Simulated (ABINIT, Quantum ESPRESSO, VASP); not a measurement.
## Code comparison for ScGe2 (Cmcm, 6 atoms in the cell)

Self-consistent single point.

```xyz
6
Lattice="1.9289 7.5461 0.0000 -1.9289 7.5461 0.0000 0.0000 0.0000 3.7918" Properties=species:S:1:pos:R:3 pbc="T T T"
Sc    -1.9289    -5.9894    -2.8439
Sc    -1.9289     5.9894    -0.9480
Ge    -1.9289    -0.8367    -2.8439
Ge    -1.9289     0.8367    -0.9480
Ge    -1.9289     3.7411    -2.8439
Ge    -1.9289    -3.7411    -0.9480
```

All programs got the same cell, k-point mesh and kind of occupations (in Quantum ESPRESSO's words: occupations = smearing; smearing = gaussian; degauss = 0.0099958 Ry; K_POINTS = automatic 4 4 4 0 0 0); potentials, basis and cutoffs are each program's usual ones.

```
code                                                                               model  pressure (GPa)  largest force (eV/Å)  cutoff
----------------  ----------------------------------------------------------------------  --------------  --------------------  ------
Quantum ESPRESSO  LDA (PW92), PseudoDojo standard norm-conserving (LDA) pseudopotentials           -4.85                 0.176   80 Ry
ABINIT                                                LDA (PW92), PAW (JTH v2.0 LDA PAW)           -4.65                 0.185   30 Ha
VASP                                        LDA (PZ), VASP's LDA PAW potentials (set 64)           -6.00                 0.177  300 eV
```

Size of the force on each atom (eV/Å): Sizes of forces hide their directions.

```csv
code,Sc1,Sc2,Ge3,Ge4,Ge5,Ge6
Quantum ESPRESSO,0.011,0.011,0.176,0.176,0.053,0.053
ABINIT,0.011,0.011,0.185,0.185,0.053,0.053
VASP,0.012,0.012,0.177,0.177,0.048,0.048
```

The spread over the programs that give each value: pressure within 1.35 GPa; largest force within 0.009 eV/Å.

The starting cell comes from a database of computed structures (which also holds hypothetical and non-ambient phases and stackings), without a prior relaxation at this level. On Quantum ESPRESSO's run: In the base run, with a pressure of about -5 GPa the cell is away from its equilibrium volume at this level. Without a gap this mesh is coarse (it stands for a supercell whose shortest vector is 15 Å).

Task: Why do the programs differ, and what cannot be compared?

Result: Differences of this kind can come from the potentials, where these differ, and from what each basis and cutoff leave unconverged. The zero of total energies and Fermi levels follows the potentials and each program's conventions, so they are not compared here. The same LDA comes in different parametrisations, which differ slightly. In the pressure, VASP (by 1.15) lies more than 1 GPa from the median of the plane-wave programs. The forces agree closely: the largest one is within 0.009 eV/Å over the programs.

The shared mesh is coarse (it stands for a supercell whose shortest vector is 15 Å), so the values are not converged in it.

VASP's run is marked for a possible Pulay error in its stress at this cutoff; no cutoff test was made.

Left out of this page: unnamed code, GPAW, CP2K, Elk and SIESTA (not drawn, or without a comparable value); FLEUR (with a known weakness of the program).
